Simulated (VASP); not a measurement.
A convergence study with VASP on MgB2 (AlB2 type): a few settings are varied, all else stays as given below, so the limit is that of these other settings. The cell's lengths are 1 % over those of the tabulated start and one atom is moved, so it is off equilibrium.

```
CELL_PARAMETERS angstrom
      1.56045    -2.70278     0.00000
      1.56045     2.70278     0.00000
      0.00000     0.00000     3.55520
ATOMIC_POSITIONS crystal
  Mg 0.00000 0.00000 0.00000
  B  0.33333 0.66667 0.50000
  B  0.68608 0.35275 0.50000
```

All values below come from PBE GGA, VASP's PBE PAW potentials (set 64) (plane waves; VASP 6.6.1). The last row used: 900 eV cut-off, 10×10×8 Γ-centred mesh, first-order Methfessel-Paxton smearing of 0.10 eV, potentials Mg B_h.

Energies of different potentials or hybrids have different zeros.

```tsv
setting	E (eV/atom)	pressure (GPa)	largest force (eV/Å)	plane waves
ENCUT = 300, POTCAR Mg B	-5.0878	-7.01	0.344	370
ENCUT = 400, POTCAR Mg B	-5.0966	-5.56	0.356	555
ENCUT = 520, POTCAR Mg B	-5.0968	-5.58	0.355	824
ENCUT = 900, POTCAR Mg B	-5.0979	-5.56	0.355	1863
ENCUT = 300, POTCAR Mg_pv B	-4.9372	-61.20	0.343	370
ENCUT = 400, POTCAR Mg_pv B	-5.0863	-8.93	0.356	555
ENCUT = 520, POTCAR Mg_pv B	-5.0898	-5.35	0.356	824
ENCUT = 700, POTCAR Mg_pv B	-5.0911	-5.47	0.356	1287
ENCUT = 900, POTCAR Mg_pv B	-5.0912	-5.22	0.355	1863
ENCUT = 300, POTCAR Mg_sv B	-5.1935	-176.19	0.348	370
ENCUT = 400, POTCAR Mg_sv B	-5.0935	-36.32	0.356	555
ENCUT = 520, POTCAR Mg_sv B	-5.0968	-6.69	0.356	824
ENCUT = 700, POTCAR Mg_sv B	-5.0966	-5.72	0.356	1287
ENCUT = 900, POTCAR Mg_sv B	-5.0933	-5.32	0.355	1863
ENCUT = 300, POTCAR Mg B_s	-5.0918	-5.76	0.351	370
ENCUT = 400, POTCAR Mg B_s	-5.0937	-5.62	0.353	555
ENCUT = 520, POTCAR Mg B_s	-5.0953	-5.53	0.354	824
ENCUT = 700, POTCAR Mg B_s	-5.0956	-5.47	0.354	1287
ENCUT = 900, POTCAR Mg B_s	-5.0957	-5.48	0.354	1863
ENCUT = 300, POTCAR Mg B_h	-4.9132	-16.14	0.246	370
ENCUT = 400, POTCAR Mg B_h	-5.0098	-11.59	0.425	555
ENCUT = 520, POTCAR Mg B_h	-5.0674	-8.25	0.346	824
ENCUT = 700, POTCAR Mg B_h	-5.0941	-6.21	0.356	1287
ENCUT = 900, POTCAR Mg B_h	-5.0975	-5.66	0.351	1863
```

Left out are rungs that failed or repeat a setting and relaxations that didn't move; long series are thinned to 24 rows.

The compound is MgB2 in the AlB2 type structure. The cell was not relaxed at this level, it is distorted from the ideal structure.
